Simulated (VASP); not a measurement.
Computed with rev-vdW-DF2, VASP's PBE PAW potentials (set 64) (plane waves; VASP).

VASP input:

### KPOINTS
```
k-points along high-symmetry lines
15
Line-mode
Reciprocal
  0.000000   0.000000   0.000000 ! GAMMA
  0.500000  -0.500000   0.500000 ! H

  0.500000  -0.500000   0.500000 ! H
  0.000000  -0.000000   0.500000 ! N

  0.000000  -0.000000   0.500000 ! N
  0.000000   0.000000   0.000000 ! GAMMA

  0.000000   0.000000   0.000000 ! GAMMA
  0.250000   0.250000   0.250000 ! P

  0.250000   0.250000   0.250000 ! P
  0.500000  -0.500000   0.500000 ! H

  0.250000   0.250000   0.250000 ! P
  0.000000  -0.000000   0.500000 ! N
```

**INCAR**
```
AGGAC  =  0.0
ALGO  =  Normal
EDIFF  =  1E-7
ENCUT  =  520
GGA  =  MK
ICHARG  =  11
ISMEAR  =  0
LASPH  =  .True.
LCHARG  =  .False.
LMAXMIX  =  6
LORBIT  =  11
LREAL  =  .False.
LUSE_VDW  =  .True.
LWAVE  =  .False.
NELM  =  100
PARAM1  =  0.1234568
PARAM2  =  0.7114
PREC  =  Accurate
SIGMA  =  0.05
SYSTEM  =  Ta
ZAB_VDW  =  -1.8867
```

**POSCAR**
```
Ta
1
   -1.6504019800     1.6504019800     1.6504019800
    1.6504019800    -1.6504019800     1.6504019800
    1.6504019800     1.6504019800    -1.6504019800
Ta
1
Direct
  0.0000000000   0.0000000000   0.0000000000
```

POTCAR, in this order: Ta_pv (PBE.64 set). Program: vasp_std. Read from the step before: CHGCAR.

Output

File OUTCAR:
```
 ion  position               nearest neighbor table
   1  0.000  0.000  0.000-
  LATTYP: Found a body centered cubic cell.
 ALAT       =     3.3008039600
 Subroutine PRICEL returns:
 Original cell was already a primitive cell.
 Subroutine GETGRP returns: Found 48 space group operations
The static configuration has the point symmetry O_h .
The dynamic configuration has the point symmetry O_h .
 Subroutine INISYM returns: Found 48 space group operations
   k-points           NKPTS =     90   k-points in BZ     NKDIM =     90   number of bands    NBANDS=      9
   number of dos      NEDOS =    301   number of ions     NIONS =      1
   total plane-waves  NPLWV =  13824
   dimension x,y,z NGX =    24 NGY =   24 NGZ =   24
   dimension x,y,z NGXF=    48 NGYF=   48 NGZF=   48
   ions per type =               1
   PREC   = accura    normal or accurate (medium, high low for compatibility)
   ISTART =      0    job   : 0-new  1-cont  2-samecut
   ICHARG =     11    charge: 1-file 2-atom 10-const
   ISPIN  =      1    spin polarized calculation?
   LNONCOLLINEAR =      F non collinear calculations
   LSORBIT =      F    spin-orbit coupling
   INIWAV =      1    electr: 0-lowe 1-rand  2-diag
   ENCUT  =  520.0 eV  38.22 Ry    6.18 a.u.   5.32  5.32  5.32*2*pi/ulx,y,z
   NELM   =    100;   NELMIN=  2; NELMDL= -5     # of ELM steps
   EDIFF  = 0.1E-06   stopping-criterion for ELM
   LREAL  =      F    real-space projection
   NLSPLINE    = F    spline interpolate recip. space projectors
   LMAXMIX     =    6 max onsite mixed and CHGCAR
   VOSKOWN=      0    Vosko Wilk Nusair interpolation
   EDIFFG = 0.1E-05   stopping-criterion for IOM
   NSW    =      0    number of steps for IOM
   NBLOCK =      1;   KBLOCK =      1    inner block; outer block
   IBRION =     -1    ionic relax: 0-MD 1-quasi-New 2-CG
   NFREE  =      0    steps in history (QN), initial steepest desc. (CG)
   ISIF   =      2    stress and relaxation
   ISYM   =      2    0-nonsym 1-usesym 2-fastsym
   TEIN   =    0.0    initial temperature
   TEBEG  =    0.0;   TEEND  =   0.0 temperature during run
   SMASS  =  -3.00    Nose mass-parameter (am)
   PSTRESS=    0.0 pullay stress
   NELECT =      11.0000    total number of electrons
   EFERMI =   0.00;   METHOD = LEGACY
   ISMEAR =     0;   SIGMA  =   0.05  broadening in eV -4-tet -1-fermi 0-gaus
   IALGO  =     38    algorithm
   LDIAG  =      T    sub-space diagonalisation (order eigenvalues)
   IMIX   =      4    mixing-type and parameters
     AMIX     =   0.40;   BMIX     =  1.00
     AMIX_MAG =   1.60;   BMIX_MAG =  1.00
     AMIN     =   0.10
   GGA     = MK    functional components
   VOSKOWN =     0    Vosko Wilk Nusair interpolation
   LHFCALC =     F    Hartree Fock is set to
   LHFONE  =     F    Hartree Fock one center treatment
   AEXX    =    0.0000 exact exchange contribution
   LUSE_VDW   =     T    switch on vdW DFT
   IVDW    =     0    specifies the selected vdW correction
   LEPSILON=     F    determine dielectric tensor
   LRPA    =     F    only Hartree local field effects (RPA)
  energy-cutoff  :      520.00
  volume of cell :       17.98
      direct lattice vectors                 reciprocal lattice vectors
    -1.650401980  1.650401980  1.650401980     0.000000000  0.302956495  0.302956495
     1.650401980 -1.650401980  1.650401980     0.302956495  0.000000000  0.302956495
     1.650401980  1.650401980 -1.650401980     0.302956495  0.302956495  0.000000000
 k-point     1 :   0.0000 0.0000 0.0000  plane waves:     459
 k-point     2 :   0.0357-0.0357 0.0357  plane waves:     479
 k-point     3 :   0.0714-0.0714 0.0714  plane waves:     486
 k-point     4 :   0.1071-0.1071 0.1071  plane waves:     490
 k-point     5 :   0.1429-0.1429 0.1429  plane waves:     490
 k-point     6 :   0.1786-0.1786 0.1786  plane waves:     486
 k-point     7 :   0.2143-0.2143 0.2143  plane waves:     482
 k-point     8 :   0.2500-0.2500 0.2500  plane waves:     486
 k-point     9 :   0.2857-0.2857 0.2857  plane waves:     478
 k-point    10 :   0.3214-0.3214 0.3214  plane waves:     486
...
```

OSZICAR:
```
       N       E                     dE             d eps       ncg     rms          rms(c)
DAV:   1     0.492358057415E+02    0.49236E+02   -0.67247E+03  1628   0.118E+03
DAV:   2    -0.953984815093E+01   -0.58776E+02   -0.57707E+02  2115   0.248E+02
DAV:   3    -0.102078139700E+02   -0.66797E+00   -0.64201E+00  2023   0.257E+01
DAV:   4    -0.102170199475E+02   -0.92060E-02   -0.88354E-02  1938   0.171E+00
DAV:   5    -0.102171003669E+02   -0.80419E-04   -0.80384E-04  1876   0.131E-01
DAV:   6    -0.102171021387E+02   -0.17718E-05   -0.17716E-05  2083   0.136E-02
DAV:   7    -0.102171021857E+02   -0.46972E-07   -0.46910E-07  1732   0.149E-03
   1 F= -.10217102E+02 E0= -.10214364E+02  d E =-.547543E-02
```

OUTCAR:
```
 val. band max:        6.0642817010   @ k =   0.0000   0.0000   0.0357

 cond. band min:       6.0850152896   @ k =   0.0357  -0.0357   0.0357



 k-point     1 :       0.0000    0.0000    0.0000
  band No.  band energies     occupation
      1     -27.6751      2.00000
      2     -27.6751      2.00000
      3     -27.6751      2.00000
      4      -2.5013      2.00000
      5       6.1020      0.35303
      6       6.1020      0.35302
      7       6.1020      0.35302
      8       9.3795      0.00000
      9       9.3795      0.00000

 k-point     2 :       0.0357   -0.0357    0.0357
  band No.  band energies     occupation
      1     -27.6975      2.00000
      2     -27.6850      2.00000
      3     -27.6850      2.00000
      4      -2.3861      2.00000
      5       6.0850      0.65378
      6       6.0850      0.65377
      7       6.1561      0.01395
      8       9.1846      0.00000
      9       9.4448      0.00000

 k-point     3 :       0.0714   -0.0714    0.0714
  band No.  band energies     occupation
      1     -27.7616      2.00000
      2     -27.7144      2.00000
      3     -27.7144      2.00000
      4      -2.0477      2.00000
      5       6.0457      1.49300
      6       6.0457      1.49299
      7       6.3175      0.00000
      8       8.6524      0.00000
      9       9.6326      0.00000

 k-point     4 :       0.1071   -0.1071    0.1071
  band No.  band energies     occupation
      1     -27.8583      2.00000
      2     -27.7620      2.00000
      3     -27.7620      2.00000
      4      -1.5075      2.00000
      5       6.0136      1.88415
      6       6.0136      1.88415
      7       6.5839      0.00000
      8       7.8980      0.00000
      9       9.9140      0.00000

 k-point     5 :       0.1429   -0.1429    0.1429
  band No.  band energies     occupation
      1     -27.9749      2.00000
      2     -27.8255      2.00000
      3     -27.8255      2.00000
      4      -0.8009      2.00000
...
```

The density is held fixed in this step, so its total energy and stress have no physical meaning. The Fermi level behind the occupations and the printed band edges is set from the k-points on the path alone, not from a mesh over the whole zone, so neither should be read as the metal's own. Ta is a metal, and the small gap between the printed valence maximum and conduction minimum isn't real. Unless said otherwise, spin-orbit coupling is left out, though it shifts the bands of the heavy elements here.

The compound is Ta in the bcc structure. It was relaxed first.
